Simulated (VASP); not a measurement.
# SbP in VASP: further runs

SbP is run at these levels: PBE; tasks: single point.

Program: VASP 6.6.1. These are calculated values, not measurements. Logs are shortened: lines on timing, memory, paths and dates and some standing lists are left out, and cuts for length are marked.

## (1) The cell of the first run

Symmetry: Pm-3m, No. 221, cubic system. The conventional cell has a = 3.465 Å, b = 3.465 Å, c = 3.465 Å, α = 90.00°, β = 90.00°, γ = 90.00°. Within 4.0 Å of Sb (site symmetry m-3m) lie 8 P at 3.00 Å and 6 Sb at 3.46 Å. Within 4.0 Å of P (site symmetry m-3m) lie 8 Sb at 3.00 Å and 6 P at 3.46 Å.

The cell was generated, and may not be a known phase.

## (2) Single point, PBE

INCAR

```
SYSTEM = SbP
PREC = Accurate
ENCUT = 500
EDIFF = 1E-6
ISMEAR = 0
SIGMA = 0.2
LREAL = .FALSE.
LASPH = .TRUE.
NELM = 120
ALGO = Normal
ISIF = 2
LWAVE = .FALSE.
LCHARG = .FALSE.
GGA = PE
NBANDS = 12
GGA_COMPAT = .FALSE.
```

KPOINTS

```
regular mesh
0
G
  5 5 5
  0 0 0
```

POSCAR

```
SbP
1.0
    3.4647739508      0.0000000000      0.0000000000
    0.0000000000      3.4647739508      0.0000000000
    0.0000000000      0.0000000000      3.4647739508
Sb P
1 1
Direct
    0.5000000000      0.5000000000      0.5000000000
    0.0000000000      0.0000000000      0.0000000000
```

Potentials or basis: VASP PAW PBE potentials, release 64 (Sb, P).

On the command line:

```console
> cat potpaw_PBE.64/Sb/POTCAR potpaw_PBE.64/P/POTCAR > POTCAR
> mpirun -np 1 vasp_std > vasp.out
```

OUTCAR:

```text
SYSTEM = SbP
   PREC = Accurate
   ENCUT = 500
   EDIFF = 1E-6
   ISMEAR = 0
   LREAL = .FALSE.
   LASPH = .TRUE.
   NELM = 120
   ISIF = 2
   GGA = PE

 ion  position               nearest neighbor table
   1  0.500  0.500  0.500-   2 3.00   2 3.00   2 3.00   2 3.00   2 3.00   2 3.00   2 3.00   2 3.00

   2  0.000  0.000  0.000-   1 3.00   1 3.00   1 3.00   1 3.00   1 3.00   1 3.00   1 3.00   1 3.00

  LATTYP: Found a simple cubic cell.
 ALAT       =     3.4647739508

  Lattice vectors:

 A1 = (   3.4647739508,   0.0000000000,   0.0000000000)
 A2 = (   0.0000000000,   3.4647739508,   0.0000000000)
 A3 = (   0.0000000000,   0.0000000000,   3.4647739508)

Analysis of symmetry for initial positions (statically):
=====================================================================
 Subroutine PRICEL returns:
 Original cell was already a primitive cell.

 Routine SETGRP: Setting up the symmetry group for a
 simple cubic supercell.

 Subroutine GETGRP returns: Found 48 space group operations
 (whereof 48 operations were pure point group operations)
 out of a pool of 48 trial point group operations.

The static configuration has the point symmetry O_h .

Analysis of symmetry for dynamics (positions and initial velocities):
=====================================================================
 Subroutine PRICEL returns:
 Original cell was already a primitive cell.

 Routine SETGRP: Setting up the symmetry group for a
 simple cubic supercell.

 Subroutine GETGRP returns: Found 48 space group operations
 (whereof 48 operations were pure point group operations)
 out of a pool of 48 trial point group operations.

The dynamic configuration has the point symmetry O_h .

 Subroutine INISYM returns: Found 48 space group operations
 (whereof 48 operations are pure point group operations),
 and found     1 'primitive' translations

----------------------------------------------------------------------------------------

                                     Primitive cell

  volume of cell :      41.5934

  direct lattice vectors                    reciprocal lattice vectors
     3.464773951  0.000000000  0.000000000     0.288619117  0.000000000  0.000000000
     0.000000000  3.464773951  0.000000000     0.000000000  0.288619117  0.000000000
     0.000000000  0.000000000  3.464773951     0.000000000  0.000000000  0.288619117

  length of vectors
     3.464773951  3.464773951  3.464773951     0.288619117  0.288619117  0.288619117

  position of ions in fractional coordinates (direct lattice)
     0.500000000  0.500000000  0.500000000
     0.000000000  0.000000000  0.000000000

  ion indices of the primitive-cell ions
   primitive index   ion index
                 1           1
                 2           2

----------------------------------------------------------------------------------------

 KPOINTS: regular mesh

Automatic generation of k-mesh.
 Grid dimensions read from file:
 generate k-points for:    5    5    5

 Generating k-lattice:

  Cartesian coordinates                     Fractional coordinates (reciprocal lattice)
     0.057723823  0.000000000  0.000000000     0.200000000  0.000000000  0.000000000
     0.000000000  0.057723823  0.000000000     0.000000000  0.200000000  0.000000000
     0.000000000  0.000000000  0.057723823     0.000000000  0.000000000  0.200000000

  Length of vectors
     0.057723823  0.057723823  0.057723823

  Shift w.r.t. Gamma in fractional coordinates (k-lattice)
     0.000000000  0.000000000  0.000000000

 Subroutine IBZKPT returns following result:
 ===========================================

 Found     10 irreducible k-points:

 Following reciprocal coordinates:
            Coordinates               Weight
  0.000000  0.000000  0.000000      1.000000
  0.200000  0.000000  0.000000      6.000000
  0.400000  0.000000  0.000000      6.000000
  0.200000  0.200000  0.000000     12.000000
  0.400000  0.200000  0.000000     24.000000
  0.400000  0.400000  0.000000     12.000000
  0.200000  0.200000  0.200000      8.000000
  0.400000  0.200000  0.200000     24.000000
  0.400000  0.400000  0.200000     24.000000
  0.400000  0.400000  0.400000      8.000000
   k-points           NKPTS =     10   k-points in BZ     NKDIM =     10   number of bands    NBANDS=     12
   number of dos      NEDOS =    301   number of ions     NIONS =      2
   total plane-waves  NPLWV =  21952
   dimension x,y,z NGX =    28 NGY =   28 NGZ =   28
   dimension x,y,z NGXF=    56 NGYF=   56 NGZF=   56
   ions per type =               1   1
   NGX,Y,Z   is equivalent  to a cutoff of  13.43, 13.43, 13.43 a.u.
   NGXF,Y,Z  is equivalent  to a cutoff of  26.87, 26.87, 26.87 a.u.
 SYSTEM =  SbP
   PREC   = accura    normal or accurate (medium, high low for compatibility)
   ISTART =      0    job   : 0-new  1-cont  2-samecut
   ICHARG =      2    charge: 1-file 2-atom 10-const
   ISPIN  =      1    spin polarized calculation?
   LNONCOLLINEAR =      F non collinear calculations
   LSORBIT =      F    spin-orbit coupling
   LASPH  =      T    aspherical Exc in radial PAW
   ENCUT  =  500.0 eV  36.75 Ry    6.06 a.u.   6.32  6.32  6.32*2*pi/ulx,y,z
   NELM   =    120;   NELMIN=  2; NELMDL= -5     # of ELM steps
   EDIFF  = 0.1E-05   stopping-criterion for ELM
   LREAL  =      F    real-space projection
   EDIFFG = 0.1E-04   stopping-criterion for IOM
   NSW    =      0    number of steps for IOM
   IBRION =     -1    ionic relax: 0-MD 1-quasi-New 2-CG
   NFREE  =      0    steps in history (QN), initial steepest desc. (CG)
   ISIF   =      2    stress and relaxation
   ISYM   =      2    0-nonsym 1-usesym 2-fastsym
   POTIM  = 0.5000    time-step for ionic-motion
   TEBEG  =    0.0;   TEEND  =   0.0 temperature during run
   PSTRESS=    0.0 pullay stress
   NELECT =      10.0000    total number of electrons
   NUPDOWN=      -1.0000    fix difference up-down
   EMIN   =  10.00;   EMAX   =-10.00  energy-range for DOS
   EFERMI =   0.00;   METHOD = LEGACY
   ISMEAR =     0;   SIGMA  =   0.20  broadening in eV -4-tet -1-fermi 0-gaus
   EFERMI_NEDOS =   21; number of points for ismear=-14 and -15
   IALGO  =     38    algorithm
   IMIX   =      4    mixing-type and parameters
     AMIX     =   0.40;   BMIX     =  1.00
     AMIX_MAG =   1.60;   BMIX_MAG =  1.00
  volume/ion in A,a.u.               =      20.80       140.34
  Fermi-wavevector in a.u.,A,eV,Ry     =   1.017966  1.923677 14.099101  1.036255
  Thomas-Fermi vector in A             =   2.151397
   LORBIT       =      0    0 simple, 1 ext, 2 COOP (PROOUT), +10 PAW based schemes
   GGA     = PE    functional components
   LHFCALC =     F    Hartree Fock is set to
   AEXX    =    0.0000 exact exchange contribution
   IVDW    =     0    specifies the selected vdW correction
   LEPSILON=     F    determine dielectric tensor
   LRPA    =     F    only Hartree local field effects (RPA)
 non-spin polarized calculation
 Gauss-broadening in eV      SIGMA  =   0.20
  energy-cutoff  :      500.00
  volume of cell :       41.59
 maximum number of plane-waves:      1067
 NGX is ok and might be reduce to    28
   NGX = 13   NGY = 13   NGZ = 13

 number of electron      10.0000001 magnetization

 Free energy of the ion-electron system (eV)
  ---------------------------------------------------
  ext. energy  EPLUGINS =         0.00000000
  ---------------------------------------------------
  free energy    TOTEN  =        -8.47592538 eV

  energy without entropy =       -8.41757048  energy(sigma->0) =       -8.44674793

 E-fermi :   8.8402     XC(G=0): -10.6836

 val. band max:        8.8140429759   @ k =   0.2000   0.2000   0.0000
 cond. band min:       8.9448695398   @ k =   0.4000   0.2000   0.2000
 fundamental gap:      0.1308265638
 Fermi energy:         8.8402156484

 k-point     1 :       0.0000    0.0000    0.0000
  band No.  band energies     occupation
      1      -5.2403      2.00000
      2       3.4309      2.00000
      3       6.5959      2.00000
      4       6.5959      2.00000
      5       6.5959      2.00000
      6      11.9128      0.00000
      7      11.9128      0.00000
      8      14.8556      0.00000
      9      14.8556      0.00000
     10      14.8556      0.00000
     11      19.9143      0.00000
     12      19.9143      0.00000

 k-point     2 :       0.2000    0.0000    0.0000
  band No.  band energies     occupation
      1      -4.7578      2.00000
      2       1.7814      2.00000
      3       6.7960      2.00000
      4       7.0645      2.00000
      5       7.0645      2.00000
      6      12.3433      0.00000
      7      12.7854      0.00000
      8      13.4225      0.00000
      9      13.4225      0.00000
     10      14.8978      0.00000
     11      19.0762      0.00000
     12      20.1070      0.00000

 k-point     3 :       0.4000    0.0000    0.0000
  band No.  band energies     occupation
      1      -3.3321      2.00000
      2      -1.0111      2.00000
      3       7.9813      2.00000
      4       8.3535      1.99942
      5       8.3535      1.99942
      6      10.2215      0.00000
      7      10.9793      0.00000
      8      10.9793      0.00000
      9      13.5809      0.00000
     10      16.0868      0.00000
     11      19.7705      0.00000
     12      20.9031      0.00000
[... 76 lines left out ...]
 k-point     9 :       0.4000    0.4000    0.2000
  band No.  band energies     occupation
      1      -1.2219      2.00000
      2       0.2194      2.00000
      3       3.2867      2.00000
      4       4.5249      2.00000
      5       7.1120      2.00000
      6       8.9571      0.40856
      7      10.3909      0.00000
      8      11.7175      0.00000
      9      17.2357      0.00000
     10      18.9150      0.00000
     11      19.1307      0.00000
     12      20.8430      0.00000

 k-point    10 :       0.4000    0.4000    0.4000
  band No.  band energies     occupation
      1      -0.3182      2.00000
      2       0.9798      2.00000
      3       4.7851      2.00000
      4       4.7851      2.00000
      5       4.8896      2.00000
      6       7.2174      2.00000
      7       7.2174      2.00000
      8       8.9643      0.38043
      9      20.6764      0.00000
     10      21.7016      0.00000
     11      21.7016      0.00000
     12      24.2483      0.00000

------------------------ aborting loop because EDIFF is reached ----------------------------------------

  FORCE on cell =-STRESS in cart. coord.  units (eV):
  Direction    XX          YY          ZZ          XY          YZ          ZX
  --------------------------------------------------------------------------------------
  -------------------------------------------------------------------------------------
  Total        0.0536803      0.0536803      0.0536803      0.0000000      0.0000000     -0.0000000
  in kB        2.0677642      2.0677642      2.0677642      0.0000000      0.0000000     -0.0000000
  external PRESSURE =       2.0677642 kB  Pullay stress =       0.0000000 kB

 VOLUME and BASIS-vectors are now :
 -----------------------------------------------------------------------------
  energy-cutoff  :      500.00
  volume of cell :       41.59
      direct lattice vectors                 reciprocal lattice vectors
     3.464773951  0.000000000  0.000000000     0.288619117  0.000000000  0.000000000
     0.000000000  3.464773951  0.000000000     0.000000000  0.288619117  0.000000000
     0.000000000  0.000000000  3.464773951     0.000000000  0.000000000  0.288619117

 POSITION                                       TOTAL-FORCE (eV/Angst)
 -----------------------------------------------------------------------------------
      1.73239      1.73239      1.73239         0.000000      0.000000      0.000000
      0.00000      0.00000      0.00000         0.000000      0.000000      0.000000
 -----------------------------------------------------------------------------------
    total drift:                               -0.000000      0.000000      0.000000

  FREE ENERGIE OF THE ION-ELECTRON SYSTEM (eV)
  ---------------------------------------------------
  free  energy   TOTEN  =        -8.4759253795 eV

  energy  without entropy=       -8.4175704777  energy(sigma->0) =       -8.44674793
```

Wall time 10 s (1 thread of Intel Xeon 8259CL, shared host); peak memory 0.15 GiB.

Results:

- Free energy: -8.4759 eV
- Pressure: 0.2 GPa
- Band gap on the k mesh: zero (bands 5 and 6 overlap by 2.12 eV)

Caveat: the k points lie up to 0.36 Å⁻¹ apart, too coarse for converged energies and pressures of a metal; spin-orbit coupling is left out, which moves the levels of the heavy elements.

(Continued in part 2 of 2.)

The gap in the log of VASP goes by the Fermi energy; the results here count the filled bands.